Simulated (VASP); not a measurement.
VASP runs on Fe (bcc) share one base input (PBE GGA, plane waves, VASP's PBE PAW potentials (set 64)) and change the settings named in each case.

### KPOINTS
```
Automatic mesh
0
Gamma
16 16 16
0 0 0
```

### INCAR
```
ISIF  =  2   ! forces and stress, cell fixed
LMAXMIX  =  4
SIGMA  =  0.1
GGA  =  PE   ! PBE
ENCUT  =  400   ! plane-wave cut-off (eV)
LCHARG  =  F
MAGMOM  =  2.5
ISPIN  =  2
LORBIT  =  10
LASPH  =  T
LREAL  =  F
ALGO  =  Normal
LWAVE  =  F
ISMEAR  =  1   ! Methfessel-Paxton
EDIFF  =  1E-6
SYSTEM  =  Fe
PREC  =  Accurate
NELM  =  100   ! most electronic steps
```

File POSCAR:
```
Fe
1
   -1.4206770000     1.4008470000     1.4736410000
    1.4206770000    -1.4008470000     1.4736410000
    1.4206770000     1.4008470000    -1.4736410000
Fe
1
Direct
  0.0000000000   0.0000000000   0.0000000000
```

POTCAR, in this order: Fe (PBE.64 set). Program: vasp_std.

```tsv
change	E(σ→0) (eV/atom)	pressure (GPa)	moment (μB)	−TS (eV)	electronic steps
base run	-8.2283	-5.74	2.27	0.0001	15
EDIFF = 1E-2	-8.2342	7.97	2.32	0.0001	8
EDIFF = 1E-3	-8.2281	-7.14	2.27	0.0000	10
EDIFF = 1E-4	-8.2283	-5.90	2.27	0.0001	12
EDIFF = 1E-5	-8.2283	-5.70	2.27	0.0001	13
EDIFF = 1E-8	-8.2283	-5.72	2.27	0.0001	19
```

At EDIFF = 1E-2 the run stops before it is self-consistent, and its pressure even has the wrong sign. That row shows the error of a loose threshold, not a property of iron. The pressure needs a tighter EDIFF than the energy does.

Left out are runs that ran out of time, are held back, or changed the cell or the kind of run, fixed moments of cells without a moment, rows past the twelfth, gaps on odd meshes, pressures of charged cells and columns that move by less than the noise.

The compound is Fe in the bcc structure. The cell was not relaxed at this level, it is distorted from the ideal structure. The spin order is the one that the start imposed; others were not tried in this run.
